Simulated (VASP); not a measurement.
MgO (rock salt): the PBEsol mean ε∞ (DFPT) against the volume, with the cell scaled uniformly; the unscaled cell, not relaxed with PBEsol, is at 9.327 Å³/atom. VASP (PAW), 520 eV cut-off, 13×13×13 Γ-centred mesh, Gaussian smearing of 0.010 eV, potentials Mg O.  Fit the value as a straight line in ln V.

```tsv
V (Å³/atom)	PBEsol mean ε∞ (DFPT)
8.488	3.06
8.768	3.09
9.047	3.13
9.327	3.16
9.607	3.20
9.887	3.25
```

**Question.** Fit the rows as the text says and predict the value at 8.208.

**Answer.** The slope against ln V is 1.22. The line misses the rows by up to 0.01 and gives 3.01 at 8.208. The run gave 3.03, +0.02 from the line.

Left out are failed runs and those whose mesh is unfit for this quantity.

The compound is MgO in the rock salt structure. The cell was not relaxed at this level.
